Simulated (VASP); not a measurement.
```
CELL_PARAMETERS angstrom
      4.40940     0.00000     0.00000
      0.00000     4.40940     0.00000
      0.00000     0.00000    14.20062
ATOMIC_POSITIONS crystal
  Au 0.75000 0.25000 0.75000
  Au 0.25000 0.25000 0.25000
  Au 0.25000 0.75000 0.75000
  Au 0.75000 0.75000 0.25000
  I  0.00000 0.50000 0.60190
  I  0.00000 0.50000 0.10190
  I  0.50000 0.00000 0.39810
  I  0.50000 0.00000 0.89810
```

Calculation: LDA (Ceperley-Alder, Perdew-Zunger), VASP's LDA PAW potentials (set 64) (plane waves; VASP). Settings: 300 eV cut-off, 4×4×1 Γ-centred mesh, Fermi-Dirac smearing of 0.050 eV, potentials Au I.

At this cut-off the stress carries a Pulay error, which pulls relaxed volumes low. Unless said otherwise, spin-orbit coupling is left out, though it shifts the bands of the heavy elements here.

Q: What does the run give for the energy per atom (σ→0), pressure, largest force, band gap (on the k-mesh) with the smallest direct gap where there is one?

A: 
* **band gap (on the k-mesh)**: 1.61 eV
* **smallest direct gap (on the k-mesh)**: 1.74 eV
* **energy per atom (σ→0)**: -3.149 eV/atom
* **pressure**: -3.26 GPa
* **largest force**: 0.454 eV/Å

The absolute energy has meaning only against runs of the same code, potentials and settings.

The structure comes from a computed database's AuI entry (P4_2/ncm); how it stands against other phases isn't given here. The cell was not relaxed at this level. The k-mesh is coarse (spacing up to 0.44 per Å, 2π included), so the numbers may not be converged in it.
